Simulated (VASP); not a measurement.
# LaCuS2 (R-3m) in VASP: single point with PBEsol

Aim: the single point of LaCuS2 with PBEsol.

Everything below comes from runs of VASP 6.6.1. Logs are shortened: lines on timing, memory, paths and dates and some standing lists are left out, and cuts for length are marked.

### Step 1. The cell of the first run

Symmetry: R-3m, No. 166, trigonal system. Conventional cell: a = 4.132 Å, b = 4.132 Å, c = 17.109 Å, α = 90.00°, β = 90.00°, γ = 120.00°. Cu (site symmetry -3m) has 6 S at 2.70 Å and 6 La at 3.72 Å within 3.8 Å. Within 3.8 Å of La (site symmetry -3m) lie 6 S at 2.87 Å and 6 Cu at 3.72 Å. S (site symmetry 3m) has 3 Cu at 2.70 Å and 3 La at 2.87 Å and 3 S at 3.47 Å within 3.6 Å.

### Step 2. Single point, PBEsol

INCAR reads:

```
PREC = Accurate
ENCUT = 820
EDIFF = 1E-6
ISMEAR = 0
SIGMA = 0.01
LREAL = F
LASPH = T
NELM = 200
ALGO = Normal
ISIF = 2
LWAVE = F
LCHARG = F
GGA = PS
NBANDS = 29
GGA_COMPAT = F
LMAXMIX = 6
```

KPOINTS reads:

```
regular mesh
0
Gamma
  6 6 6
```

POSCAR reads:

```
LaCuS2
1.0
    2.0659896073      1.1927996559      5.7030646401
   -2.0659896073      1.1927996559      5.7030646401
    0.0000000000     -2.3855993118      5.7030646401
Cu La S
1 1 2
Direct
    1.0000000000      0.0000000000      0.0000000000
    0.5000000000      0.5000000000      0.5000000000
    0.2596595099      0.2596595099      0.2596595099
    0.7403404901      0.7403404901      0.7403404901
```

Potentials or basis: VASP PAW PBE potentials, release 64 (Cu_sv_GW, La, S).

Launch:

```sh
$ cat potpaw_PBE.64/Cu_sv_GW/POTCAR potpaw_PBE.64/La/POTCAR potpaw_PBE.64/S/POTCAR > POTCAR
$ mpirun -np 1 vasp_std > vasp.out
```

OUTCAR:

```text
PREC = Accurate
   ENCUT = 820
   EDIFF = 1E-6
   ISMEAR = 0
   LREAL = F
   LASPH = T
   NELM = 200
   ISIF = 2
   GGA = PS

 ion  position               nearest neighbor table
   1  0.000  0.000  0.000-   4 2.70   3 2.70   4 2.70   4 2.70   3 2.70   3 2.70
   2  0.500  0.500  0.500-   3 2.87   4 2.87   3 2.87   3 2.87   4 2.87   4 2.87
   3  0.260  0.260  0.260-   1 2.70   1 2.70   1 2.70   2 2.87   2 2.87   2 2.87
   4  0.740  0.740  0.740-   1 2.70   1 2.70   1 2.70   2 2.87   2 2.87   2 2.87

  LATTYP: Found a trigonal (rhomboedric) cell.
 ALAT       =     6.1819115463
 COS(alpha) =     0.7766218513

  Lattice vectors:

 A1 = (   2.0659896073,   1.1927996559,   5.7030646401)
 A2 = (  -2.0659896073,   1.1927996559,   5.7030646401)
 A3 = (   0.0000000000,  -2.3855993118,   5.7030646401)

Analysis of symmetry for initial positions (statically):
=====================================================================
 Subroutine PRICEL returns:
 Original cell was already a primitive cell.

 Routine SETGRP: Setting up the symmetry group for a
 trigonal (rhombohedral) supercell.

 Subroutine GETGRP returns: Found 12 space group operations
 (whereof 12 operations were pure point group operations)
 out of a pool of 12 trial point group operations.

The static configuration has the point symmetry D_3d.

Analysis of symmetry for dynamics (positions and initial velocities):
=====================================================================
 Subroutine PRICEL returns:
 Original cell was already a primitive cell.

 Routine SETGRP: Setting up the symmetry group for a
 trigonal (rhombohedral) supercell.

 Subroutine GETGRP returns: Found 12 space group operations
 (whereof 12 operations were pure point group operations)
 out of a pool of 12 trial point group operations.

The dynamic configuration has the point symmetry D_3d.

 Subroutine INISYM returns: Found 12 space group operations
 (whereof 12 operations are pure point group operations),
 and found     1 'primitive' translations

----------------------------------------------------------------------------------------

                                     Primitive cell

  volume of cell :      84.3248

  direct lattice vectors                    reciprocal lattice vectors
     2.065989607  1.192799656  5.703064640     0.242014770  0.139727293  0.058448107
[... 84 lines left out ...]
   ISPIN  =      1    spin polarized calculation?
   LNONCOLLINEAR =      F non collinear calculations
   LSORBIT =      F    spin-orbit coupling
   LASPH  =      T    aspherical Exc in radial PAW
   ENCUT  =  820.0 eV  60.27 Ry    7.76 a.u.  14.43 14.43 14.43*2*pi/ulx,y,z
   NELM   =    200;   NELMIN=  2; NELMDL= -5     # of ELM steps
   EDIFF  = 0.1E-05   stopping-criterion for ELM
   LREAL  =      F    real-space projection
   EDIFFG = 0.1E-04   stopping-criterion for IOM
   NSW    =      0    number of steps for IOM
   IBRION =     -1    ionic relax: 0-MD 1-quasi-New 2-CG
   NFREE  =      0    steps in history (QN), initial steepest desc. (CG)
   ISIF   =      2    stress and relaxation
   ISYM   =      2    0-nonsym 1-usesym 2-fastsym
   POTIM  = 0.5000    time-step for ionic-motion
   TEBEG  =    0.0;   TEEND  =   0.0 temperature during run
   PSTRESS=    0.0 pullay stress
   NELECT =      42.0000    total number of electrons
   NUPDOWN=      -1.0000    fix difference up-down
   EMIN   =  10.00;   EMAX   =-10.00  energy-range for DOS
   EFERMI =   0.00;   METHOD = LEGACY
   ISMEAR =     0;   SIGMA  =   0.01  broadening in eV -4-tet -1-fermi 0-gaus
   EFERMI_NEDOS =   21; number of points for ismear=-14 and -15
   IALGO  =     38    algorithm
   IMIX   =      4    mixing-type and parameters
     AMIX     =   0.40;   BMIX     =  1.00
     AMIX_MAG =   1.60;   BMIX_MAG =  1.00
  volume/ion in A,a.u.               =      21.08       142.26
  Fermi-wavevector in a.u.,A,eV,Ry     =   1.297696  2.452289 22.912403  1.684014
  Thomas-Fermi vector in A             =   2.429072
   LORBIT       =      0    0 simple, 1 ext, 2 COOP (PROOUT), +10 PAW based schemes
   GGA     = PS    functional components
   LHFCALC =     F    Hartree Fock is set to
   AEXX    =    0.0000 exact exchange contribution
   IVDW    =     0    specifies the selected vdW correction
   LEPSILON=     F    determine dielectric tensor
   LRPA    =     F    only Hartree local field effects (RPA)
 non-spin polarized calculation
 Gauss-broadening in eV      SIGMA  =   0.01
  energy-cutoff  :      820.00
  volume of cell :       84.32
 maximum number of plane-waves:      4539
 NGX is ok and might be reduce to    60
   NGX = 29   NGY = 29   NGZ = 29

 number of electron      41.9999999 magnetization

 Free energy of the ion-electron system (eV)
  ---------------------------------------------------
  ext. energy  EPLUGINS =         0.00000000
  ---------------------------------------------------
  free energy    TOTEN  =       -23.38603263 eV

  energy without entropy =      -23.38603263  energy(sigma->0) =      -23.38603263

 E-fermi :   6.6009     XC(G=0): -10.5042

 val. band max:        6.3702890198   @ k =   0.5000   0.0000   0.0000
 cond. band min:       7.8229333411   @ k =   0.5000   0.5000   0.0000
 fundamental gap:      1.4526443213
 Fermi energy:         6.6008794719

 k-point     1 :       0.0000    0.0000    0.0000
  band No.  band energies     occupation
      1    -104.3448      2.00000
      2     -61.9437      2.00000
      3     -61.8897      2.00000
      4     -61.8897      2.00000
      5     -25.5631      2.00000
      6      -9.7851      2.00000
[... 757 lines left out ...]
     28       9.5986      0.00000
     29       9.7578      0.00000

 [... further k-points ...]
[... 5 lines left out ...]
  --------------------------------------------------------------------------------------
  -------------------------------------------------------------------------------------
  Total       -2.0463650     -2.0463650     -2.1719297     -0.0000000     -0.0000000      0.0000000
  in kB      -38.8810954    -38.8810954    -41.2668356     -0.0000000     -0.0000000      0.0000000
  external PRESSURE =     -39.6763421 kB  Pullay stress =       0.0000000 kB

 VOLUME and BASIS-vectors are now :
 -----------------------------------------------------------------------------
  energy-cutoff  :      820.00
  volume of cell :       84.32
      direct lattice vectors                 reciprocal lattice vectors
     2.065989607  1.192799656  5.703064640     0.242014770  0.139727293  0.058448107
    -2.065989607  1.192799656  5.703064640    -0.242014770  0.139727293  0.058448107
     0.000000000 -2.385599312  5.703064640     0.000000000 -0.279454585  0.058448107

 POSITION                                       TOTAL-FORCE (eV/Angst)
 -----------------------------------------------------------------------------------
      0.00000      0.00000      0.00000         0.000000     -0.000000      0.000000
      0.00000      0.00000      8.55460        -0.000000     -0.000000      0.000000
      0.00000      0.00000      4.44256        -0.000000     -0.000000      0.027351
      0.00000      0.00000     12.66663        -0.000000      0.000000     -0.027351
 -----------------------------------------------------------------------------------
    total drift:                                0.000000     -0.000000      0.000000

  FREE ENERGIE OF THE ION-ELECTRON SYSTEM (eV)
  ---------------------------------------------------
  free  energy   TOTEN  =       -23.3860326251 eV

  energy  without entropy=      -23.3860326251  energy(sigma->0) =      -23.38603263
```

Wall time 5.4 min (1 thread of Intel Xeon 6975P-C (Granite Rapids), shared host); peak memory 0.63 GiB.

What came out:

```
Free energy            : -23.3860 eV
Pressure               : -4.0 GPa
Largest force          : 0.027 eV/Å
Band gap on the k mesh : 1.45 eV (least direct gap 1.75 eV)
```

Forces on the atoms (eV/Å):
```
Cu   0.000  0.000  0.000
La   0.000  0.000  0.000
S    0.000  0.000  0.027
S    0.000  0.000 -0.027
```

Stress tensor (GPa, compression positive):
```
-3.89  0.00  0.00
 0.00 -3.89  0.00
 0.00  0.00 -4.13
```

Caveat: the cell stands under tension; the PAW data sets were made with another functional, which shifts forces and pressure a little; spin-orbit coupling is left out, which moves the levels of the heavy elements. A k mesh can miss the band edges.
